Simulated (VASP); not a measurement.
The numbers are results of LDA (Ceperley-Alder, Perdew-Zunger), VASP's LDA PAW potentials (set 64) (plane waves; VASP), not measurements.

Gaps are without spin-orbit coupling.

```json
{
 "volume_per_atom": "23.75 Å³/atom",
 "band gap (over mesh and band path)": "4.54 eV",
 "smallest direct gap (over mesh and band path)": "4.54 eV"
}
```

Question: Which relaxed crystal gives these values?
A) P2Ru, Pnnm (58)
B) Mg2TeS, R3m (160)
C) BaBrF, P4/nmm (129)
D) AlAs, F-43m (216)

Answer: C, BaBrF, P4/nmm (129)
